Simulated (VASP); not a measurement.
Calculation: PBE GGA, VASP's PBE PAW potentials (set 64) (plane waves; VASP).

The input files of a VASP run:

### INCAR
```
SYSTEM  =  LiZn35O35
PREC  =  Normal; ENCUT  =  400; LREAL  =  Auto
LASPH  =  T; ISYM  =  0; NELECT  =  632.0
EDIFF  =  1E-6; NELM  =  100; NELMIN  =  4
ALGO  =  Fast; LMAXMIX  =  4
ISMEAR  =  0; SIGMA  =  0.05
GGA  =  PE
ISPIN  =  2; MAGMOM  =  71*0.0282; NUPDOWN  =  2
LWAVE  =  F; LCHARG  =  F; LORBIT  =  11
LHYPERFINE  =  T
```

### KPOINTS
```
Automatic mesh
0
Gamma
1 1 1
0 0 0
```

**POSCAR**
```
LiZn35O35
1
    4.9323206951    -8.5430314022     0.0000000000
    4.9323206951     8.5430314022     0.0000000000
    0.0000000000     0.0000000000    10.5847754187
Zn O Li
35 35 1
Direct
  0.2237039750   0.1111343788   0.2500437496
  0.1113957565   0.2227682405   0.0002503173
  0.2230532194   0.1117573195   0.7504785651
  0.1061991715   0.2179946199   0.4995794572
  0.2180248317   0.4425190292   0.2495081712
  0.1112304355   0.5553096953   0.0001558241
  0.2286154463   0.4477451408   0.7483201125
  0.1063295550   0.5549334974   0.4994026180
  0.2236042580   0.7792516673   0.2500019923
  0.1110055487   0.8888571777   0.0003122463
  0.2230443580   0.7779401898   0.7503475176
  0.1116357143   0.8892034339   0.5011977017
  0.5547299213   0.1107656557   0.2507584634
  0.4449822094   0.2230310124   0.0002438902
  0.5554801026   0.1110933035   0.7508302055
  0.4468122162   0.2269990372   0.5014236092
  0.5541033288   0.4443868514   0.2550612127
  0.4439764842   0.5553808062   0.0015528114
  0.5540776208   0.4462490569   0.7492510542
  0.5542041612   0.7767246056   0.2550209972
  0.4448883395   0.8886375327   0.0001959120
  0.5540873330   0.7746778713   0.7492367962
  0.4467378952   0.8865753538   0.5014170421
  0.8856560319   0.1085664316   0.2494160758
  0.7774863423   0.2221091775   0.0003094658
  0.8889399072   0.1112725768   0.7508023815
  0.7740032563   0.2204632584   0.5009711643
  0.8853574072   0.4438787298   0.2493832464
  0.7766526340   0.5555152811   0.9999238581
  0.8888978333   0.4444140142   0.7507841949
  0.7750145345   0.5551705982   0.5005636088
  0.8882478862   0.7775760777   0.2505029362
  0.7767450747   0.8879869087   0.0000120056
  0.8887684761   0.7777617346   0.7506760851
  0.7749382244   0.8867483365   0.5005457095
  0.2216127649   0.1134102502   0.4402317851
  0.1103354933   0.2221711658   0.1920988125
  0.2216608276   0.1114564913   0.9400556927
  0.1120737502   0.2241380477   0.6868047219
  0.1100874760   0.5548924771   0.1920382355
  0.2216651847   0.4442123223   0.9397078948
  0.1119983369   0.5546748262   0.6867113558
  0.2216345650   0.7750054123   0.4401976828
  0.1113761824   0.8890761007   0.1905237419
  0.2215837938   0.7768487696   0.9399191514
  0.1118142497   0.8892759088   0.6900424211
  0.5529334090   0.1098726036   0.4402385380
  0.4444808385   0.2228557204   0.1898956857
  0.5555402287   0.1111191993   0.9403041880
  0.4446153799   0.2222414577   0.6909328948
  0.5563696241   0.4450504684   0.4412913823
  0.4387177590   0.5528303748   0.1934878166
  0.5548890215   0.4449564974   0.9401355783
  0.4457779513   0.5563391453   0.6881838083
  0.5563704256   0.7781860674   0.4412104693
  0.4444131394   0.8884989390   0.1898196531
  0.5549687217   0.7767231949   0.9401356535
  0.4445950060   0.8891593038   0.6908591663
  0.8880175808   0.1116747214   0.4392569612
  0.7774521619   0.2221438902   0.1900776401
  0.8896928317   0.1113870612   0.9402804881
  0.7783966547   0.2225932775   0.6899236721
  0.8880695177   0.4432408293   0.4392224575
  0.7759881319   0.5555606914   0.1896794862
  0.8895313256   0.4449865722   0.9402283412
  0.7788976859   0.5557392968   0.6901808530
  0.8905492726   0.7787432282   0.4400331576
  0.7761393412   0.8874700366   0.1897123877
  0.8891652075   0.7779685698   0.9400595886
  0.7789058968   0.8899850982   0.6901876412
  0.4812947723   0.5739083815   0.5100849964
```

POTCAR, in this order: Zn O Li (PBE.64 set). Program: vasp_gam. Read from the step before: WAVECAR.

Output of the run:

**OUTCAR**
```
 ion  position               nearest neighbor table
   1  0.224  0.111  0.250-  48 1.99  44 2.00  37 2.01  36 2.01
   2  0.111  0.223  0.000-  38 2.00  41 2.00  61 2.00  37 2.03
   3  0.223  0.112  0.750-  50 1.99  46 2.01  38 2.01  39 2.02
   4  0.106  0.218  0.500-  59 1.97  36 1.98  39 1.98
   5  0.218  0.443  0.250-  52 1.98  40 1.98  37 1.98
   6  0.111  0.555  0.000-  45 2.00  65 2.00  41 2.00  40 2.03
   7  0.229  0.448  0.748-  54 1.96  42 2.02  39 2.02  41 2.03
   8  0.106  0.555  0.499-  63 1.97  43 1.98  42 1.98
   9  0.224  0.779  0.250-  56 1.99  44 2.00  40 2.01  43 2.01
  10  0.111  0.889  0.000-  69 2.00  38 2.01  45 2.01  44 2.01
  11  0.223  0.778  0.750-  58 1.99  46 2.01  45 2.01  42 2.02
  12  0.112  0.889  0.501-  67 2.00  46 2.00  36 2.02  43 2.02
  13  0.555  0.111  0.251-  56 2.01  47 2.01  48 2.01  60 2.01
  14  0.445  0.223  0.000-  53 2.00  49 2.00  48 2.01  38 2.01
  15  0.555  0.111  0.751-  58 2.00  50 2.00  49 2.01  62 2.01
  16  0.447  0.227  0.501-  51 1.97  50 2.01  47 2.01  36 2.03
  17  0.554  0.444  0.255-  51 1.97  48 2.01  64 2.02  52 2.02
  18  0.444  0.555  0.002-  53 2.00  57 2.00  41 2.01  52 2.03
  19  0.554  0.446  0.749-  54 1.97  50 2.01  66 2.02  53 2.02  71 3.07
  20  0.554  0.777  0.255-  55 1.97  56 2.01  68 2.02  52 2.02
  21  0.445  0.889  0.000-  57 2.00  49 2.00  56 2.01  45 2.01
  22  0.554  0.775  0.749-  54 1.97  58 2.01  70 2.02  57 2.02  71 3.07
  23  0.447  0.887  0.501-  55 1.97  58 2.01  47 2.02  43 2.03
  24  0.886  0.109  0.249-  68 1.99  60 2.00  59 2.01  37 2.01
  25  0.777  0.222  0.000-  49 2.00  65 2.01  61 2.01  60 2.01
  26  0.889  0.111  0.751-  70 2.00  62 2.00  61 2.01  39 2.02
  27  0.774  0.220  0.501-  47 2.00  62 2.00  63 2.01  59 2.01
  28  0.885  0.444  0.249-  64 1.99  60 2.00  63 2.01  40 2.01
  29  0.777  0.556  1.000-  53 2.00  69 2.00  64 2.01  65 2.01
  30  0.889  0.444  0.751-  66 2.00  62 2.00  65 2.01  42 2.02
  31  0.775  0.555  0.501-  51 1.97  66 2.01  67 2.01  63 2.03  71 3.00
  32  0.888  0.778  0.251-  68 2.00  64 2.00  67 2.01  44 2.01
  33  0.777  0.888  0.000-  57 2.00  69 2.00  68 2.01  61 2.01
  34  0.889  0.778  0.751-  66 2.00  70 2.00  69 2.00  46 2.01
  35  0.775  0.887  0.501-  55 1.97  70 2.01  67 2.02  59 2.03  71 3.00
  36  0.222  0.113  0.440-   4 1.98   1 2.01  12 2.02  16 2.03
  37  0.110  0.222  0.192-   5 1.98   1 2.01  24 2.01   2 2.03
  38  0.222  0.111  0.940-   2 2.00  10 2.01   3 2.01  14 2.01
  39  0.112  0.224  0.687-   4 1.98   7 2.02  26 2.02   3 2.02
...
```

OSZICAR:
```
       N       E                     dE             d eps       ncg     rms          rms(c)
DAV:   1    -0.310962820548E+03   -0.31096E+03   -0.20482E-05  1864   0.452E-02    0.363E-03
RMM:   2    -0.310962820535E+03    0.12558E-07   -0.80648E-06  1667   0.669E-03    0.286E-03
RMM:   3    -0.310962820198E+03    0.33714E-06   -0.11838E-06  1093   0.272E-03    0.137E-03
RMM:   4    -0.310962820046E+03    0.15202E-06   -0.94697E-07  1098   0.158E-03
   1 F= -.31096282E+03 E0= -.31096282E+03  d E =-.428258E-10  mag=     2.0000
```

File OUTCAR:
```
------------------------ aborting loop because EDIFF is reached ----------------------------------------
  FORCE on cell =-STRESS in cart. coord.  units (eV):
  Direction    XX          YY          ZZ          XY          YZ          ZX
  --------------------------------------------------------------------------------------
  Total      -12.4711475    -13.0191625    -16.6192718     -0.9102379     -0.5122393      0.8867569
  in kB      -22.3996920    -23.3839933    -29.8502258     -1.6348976     -0.9200439      1.5927228
  external PRESSURE =     -25.2113037 kB  Pullay stress =       0.0000000 kB
  volume of cell :      892.02
      direct lattice vectors                 reciprocal lattice vectors
     4.932320695 -8.543031402  0.000000000     0.101372159 -0.058527234  0.000000000
     4.932320695  8.543031402  0.000000000     0.101372159  0.058527234  0.000000000
     0.000000000  0.000000000 10.584775419     0.000000000  0.000000000  0.094475316
 POSITION                                       TOTAL-FORCE (eV/Angst)
 -----------------------------------------------------------------------------------
      1.65153     -0.96169      2.64666        -0.006750      0.008852      0.000404
      1.64820      0.95146      0.00265        -0.002729      0.006720     -0.008567
      1.65139     -0.95080      7.94365        -0.000002      0.000743     -0.008635
      1.59903      0.95507      5.28794         0.014671      0.002889     -0.010271
      3.25801      1.91786      2.64099         0.002804     -0.001310      0.012353
      3.28759      3.79378      0.00165        -0.003302     -0.004796     -0.005157
      3.33603      1.87203      7.92080         0.010452     -0.010029     -0.001427
      3.26156      3.83244      5.28606         0.001990     -0.011452     -0.006857
      4.94641      4.74691      2.64621        -0.007303      0.002266      0.001207
      4.93164      6.64521      0.00331        -0.003876      0.002073     -0.000006
      4.93718      4.74049      7.94226         0.001290      0.002628     -0.003978
      4.93646      6.64279      5.30507         0.009268     -0.003339     -0.001917
      3.28244     -3.79280      2.65422        -0.009861      0.006257      0.001320
      3.29486     -1.89614      0.00258         0.005520     -0.001845      0.007302
      3.28775     -3.79641      7.94737         0.000442      0.002078      0.000734
      3.32345     -1.87787      5.30746        -0.000777      0.009333     -0.002055
      4.92487     -0.93731      2.69977        -0.002333      0.009592      0.008781
      4.92915      0.95173      0.01644         0.004310     -0.000678      0.006276
      4.93393     -0.92118      7.93065         0.002109      0.000940      0.003188
      6.56457      1.90100      2.69934        -0.012642     -0.004593      0.007573
      6.57738      3.79096      0.00207         0.004836     -0.004891      0.004267
      6.55390      1.88451      7.93050         0.002797     -0.007912      0.003308
      6.57633      3.75755      5.30739        -0.003595     -0.006132     -0.005306
      4.90382     -6.63870      2.64001        -0.002561      0.004925     -0.001499
      4.93033     -4.74460      0.00328        -0.006751      0.001779     -0.007631
      4.93337     -6.64364      7.94707         0.003056      0.006824      0.000031
      4.90503     -4.72891      5.30267         0.004236     -0.001700     -0.007684
      6.55622     -3.77157      2.63967        -0.000056     -0.001942      0.001143
      6.57068     -1.88918     10.58397        -0.004339      0.003634      0.003617
      6.57632     -3.79724      7.94688        -0.003895     -0.007184     -0.003462
      6.56090     -1.87813      5.29835        -0.000521     -0.000490     -0.005786
      8.21638     -0.94547      2.65152        -0.004669      0.000448      0.001382
      8.21099      0.95034      0.00013        -0.003152      0.005071     -0.000372
      8.21986     -0.94833      7.94574         0.002679     -0.000447      0.000739
      8.19597      0.95520      5.29816        -0.001682     -0.002720     -0.002296
      1.65244     -0.92438      4.65975         0.008370     -0.004262      0.005190
      1.64003      0.95542      2.03332         0.003801      0.006882      0.007672
      1.64304     -0.94148      9.95028        -0.001182      0.007405     -0.002369
      1.65830      0.95737      7.26967         0.007811     -0.001255     -0.009803
      3.27989      3.79998      2.03268        -0.005139     -0.001380      0.006130
      3.28432      1.90123      9.94660        -0.000885      0.002159     -0.001066
      3.28825      3.78180      7.26869         0.003139     -0.006232     -0.012566
      4.91575      4.72746      4.65939         0.004217     -0.004373      0.004362
      4.93455      6.64391      2.01665        -0.009813      0.009352     -0.003932
      4.92459      4.74365      9.94883        -0.007417     -0.003437      0.002069
      4.93770      6.64188      7.30394         0.001332      0.001002     -0.004219
      3.26917     -3.78508      4.65983        -0.005740      0.002034      0.004227
      3.29152     -1.89335      2.01000         0.000188     -0.002354     -0.001616
      3.28818     -3.79670      9.95291        -0.000701      0.000392     -0.000648
      3.28915     -1.89975      7.31337         0.004712      0.007009     -0.002580
      4.93933     -0.95100      4.67097         0.006293     -0.009014     -0.001466
      4.89063      0.97487      2.04803        -0.007916      0.002378      0.003601
      4.93156     -0.93916      9.95112        -0.002963      0.001524      0.006414
      4.94276      0.94453      7.28427         0.002051     -0.005309      0.010345
      6.58246      1.89498      4.67011        -0.000521     -0.007978      0.003788
      6.57435      3.79384      2.00920        -0.000648     -0.000390      0.000909
      6.56833      1.89446      9.95112        -0.005163      0.002591      0.007425
      6.57850      3.79793      7.31259        -0.002052     -0.007905      0.001994
      4.93080     -6.63232      4.64944         0.016009      0.000098     -0.001382
      4.93033     -4.74402      2.01193        -0.013223      0.007887     -0.008674
      4.93765     -6.64909      9.95266         0.007996      0.003584     -0.002071
      4.93720     -4.74825      7.30269        -0.002753      0.001135      0.001269
      6.56645     -3.80019      4.64907         0.004414     -0.007705     -0.000416
      6.56763     -1.88312      2.00771         0.001829      0.005804      0.001359
      6.58227     -3.79776      9.95211         0.004685     -0.008259     -0.000170
      6.58286     -1.90645      7.30541         0.001581     -0.001235      0.003151
      8.23349     -0.95516      4.65765        -0.004975      0.001140      0.006904
      8.20545      0.95110      2.00806        -0.002593     -0.004370      0.002983
      8.22284     -0.94996      9.95032         0.004134     -0.003273     -0.004147
      8.23151      0.94895      7.30548         0.002227     -0.001231      0.002414
      5.20460      0.79120      5.39914        -0.000766      0.011995     -0.005799
 -----------------------------------------------------------------------------------
    total drift:                                0.040829     -0.021121      0.113762
  FREE ENERGIE OF THE ION-ELECTRON SYSTEM (eV)
  ---------------------------------------------------
  free  energy   TOTEN  =      -310.9628200463 eV

  energy  without entropy=     -310.9628200462  energy(sigma->0) =     -310.96282005

 total charge

# of ion       s       p       d       tot
------------------------------------------
    1        0.450   0.456   9.892  10.798
    2        0.450   0.455   9.890  10.795
    3        0.449   0.452   9.890  10.790
    4        0.480   0.420   9.850  10.750
    5        0.475   0.421   9.852  10.749
    6        0.450   0.454   9.890  10.795
    7        0.450   0.456   9.890  10.796
    8        0.480   0.420   9.850  10.750
    9        0.450   0.456   9.892  10.798
   10        0.450   0.453   9.891  10.794
   11        0.449   0.452   9.890  10.791
   12        0.448   0.450   9.887  10.786
   13        0.450   0.454   9.891  10.794
...
```
(Selected blocks of OUTCAR.)

At this cut-off the stress carries a Pulay error, which pulls relaxed volumes low. The cell is charged, with a uniform compensating background.  The supercell is sampled at Γ alone, which is coarse: total energies, pressure and levels can be off, energies of defects by several tenths of an eV.

The cell is a supercell with a defect, built from ZnO (wurtzite): Li_Zn-vac_O, charge -1. NUPDOWN = 2 holds it in a triplet, which is an excited state: the highest filled spin-up level (2.37 eV) lies above the lowest empty spin-down level (1.22 eV). The energy and geometry are therefore not those of the ground state, expected to be the closed-shell singlet with both electrons paired in the vacancy level.
